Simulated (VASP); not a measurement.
LuP: single point with PBE

Crystal: LuP.

```xyz
2
Lattice="3.3928 0.0000 0.0000 0.0000 3.3928 0.0000 0.0000 0.0000 3.3928" Properties=species:S:1:pos:R:3 pbc="T T T"
Lu    0.0000    0.0000    0.0000
P     1.6964    1.6964    1.6964
```

The cell was built by a generator and needn't be a form met in nature.

| Quantity | Value |
| --- | --- |
| Program | VASP 6.6.1 |
| Task | single point |
| Functional | PBE |
| Potentials or basis | VASP PAW PBE potentials, release 64 (Lu, P) |
| Cutoff | 520 eV |
| k mesh | 6 × 6 × 6 |
| Occupations | fermi-dirac, width 0.02 eV |
| Spin | no spin polarisation |
| Dipole correction | no |
| Further INCAR settings | ALGO = Normal; EDIFF = 1e-07; NBANDS = 22 |

```yaml
Pressure: 1.1 GPa
Band_gap_on_the_k_mesh: none (metal or under the smearing width)
```

Levels at points of the mesh, in eV from the Fermi level:
```csv
k point,band 11,band 12,band 13,band 14,band 15,band 16,band 17,band 18,band 19,band 20
"(0.00, 0.00, 0.00)",-5.09,-5.05,-0.82,-0.82,0.21,0.21,0.21,3.51,4.67,4.67
"(0.50, 0.00, 0.00)",-5.06,-5.04,-5.04,-0.94,-0.94,0.49,5.37,5.53,5.94,6.35
"(0.50, 0.50, 0.00)",-5.04,-5.03,-3.39,-3.39,-1.24,1.42,2.35,2.35,3.51,6.93
"(0.50, 0.50, 0.50)",-5.04,-4.92,-4.53,-4.53,-4.53,3.75,3.75,3.75,7.12,7.12
```

Run time: 9.7 s on 1 thread of Intel(R) Xeon(R) 6975P-C (Granite Rapids), on a shared host, peak memory 0.17 GiB.

Spin-orbit coupling is left out, which matters for the levels of Lu.
